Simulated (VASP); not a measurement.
Method: PBEsol GGA, VASP's PBE PAW potentials (set 64) (plane waves; VASP). Each cell was relaxed at this level.

Task: Which of these has an unstable (imaginary) mode at Γ?
A. InSb, F-43m (216)
B. Tl3In, Pm-3m (221)
C. CuZn, Pm-3m (221)
D. Sn3Sb, Pm-3m (221)

Result: D, Sn3Sb, Pm-3m (221). Its optical Γ-point modes are 71i (×3), 31i (×3), 61 (×3) cm⁻¹.
